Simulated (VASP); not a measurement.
VASP runs on TcSnO3 (space group Pm-3m) share one base input (PBEsol GGA, plane waves, VASP's PBE PAW potentials (set 64)) and change the settings named in each case.

File POSCAR:
```
TcSnO3
3.6649950
  1.0000000000   0.0000000000   0.0000000000
  0.0000000000   1.0000000000   0.0000000000
  0.0000000000   0.0000000000   1.0000000000
Sn Tc O
1 1 3
Cartesian
  0.0000000000   0.0000000000   0.0000000000
  0.5000000000   0.5000000000   0.5000000000
  0.0000000000   0.5000000000   0.5000000000
  0.5000000000   0.5000000000   0.0000000000
  0.5000000000   0.0000000000   0.5000000000
```

**KPOINTS**
```
Automatic
0
G
  7 7 7
0 0 0
```

### INCAR
```
SYSTEM = TcSnO3
PREC = Accurate
ENCUT = 400
EDIFF = 1E-6
NELM = 100
ALGO = Normal
LREAL = .FALSE.
LASPH = .TRUE.
ISMEAR = 0
SIGMA = 0.272
GGA = PS
LMAXMIX = 4
LWAVE = .FALSE.
LCHARG = .FALSE.
ISIF = 2
```

POTCAR, in this order: Sn_d Tc_pv O (PBE.64 set). Program: vasp_std.

```
change                                                                                                                                                  E(σ→0) (eV/atom)  pressure (GPa)    −TS (eV)
------------------------------------------------------------------------------------------------------------------------------------------------------  ----------------  --------------  ----------
base run                                                                                                                                                         -7.0765           59.17     -0.0677
GGA removed, POTCAR Sn_d Tc_pv O (LDA.64 set)                                                                                                                    -7.6245           53.41     -0.0678
GGA_COMPAT = .FALSE., LNONCOLLINEAR = .TRUE., LSORBIT = .TRUE., MAGMOM = 0.0 0.0 0.0 0.0 0.0 0.0 0.0 0.0 0.0 0.0 0.0 0.0 0.0 0.0 0.0, program vasp_ncl           -7.1003      (withheld)  (withheld)
KPOINTS 5×5×5 Γ-centred mesh                                                                                                                                     -7.0582      (withheld)  (withheld)
```

Question: What belongs in the gaps?

Answer: 
- GGA_COMPAT = .FALSE., LNONCOLLINEAR = .TRUE., LSORBIT = .TRUE., MAGMOM = 0.0 0.0 0.0 0.0 0.0 0.0 0.0 0.0 0.0 0.0 0.0 0.0 0.0 0.0 0.0, program vasp_ncl, pressure (GPa): 59.23
- GGA_COMPAT = .FALSE., LNONCOLLINEAR = .TRUE., LSORBIT = .TRUE., MAGMOM = 0.0 0.0 0.0 0.0 0.0 0.0 0.0 0.0 0.0 0.0 0.0 0.0 0.0 0.0 0.0, program vasp_ncl, −TS (eV): -0.0684
- KPOINTS 5×5×5 Γ-centred mesh, pressure (GPa): 59.76
- KPOINTS 5×5×5 Γ-centred mesh, −TS (eV): -0.1418

Energies of different potentials or functionals have different zeros.  Unless said otherwise, spin-orbit coupling is left out, though it shifts the bands of the heavy elements here. At 400 eV the pressure can carry a Pulay error.

Left out are runs that ran out of time, are held back, or changed the cell or the kind of run, fixed moments of cells without a moment, rows past the twelfth, gaps on odd meshes, pressures of charged cells and columns that move by less than the noise.

The structure was generated: TcSnO3 was put into an ordered model structure, which need not be its known phase. The cell was not relaxed at this level. All runs are non-magnetic: no moments were tried, though related Tc(IV) perovskites such as SrTcO3 are antiferromagnets. Going from the 5×5×5 to the 7×7×7 mesh moves the pressure and −TS far more than spin-orbit coupling does, so the small spin-orbit shifts hold for this mesh only.
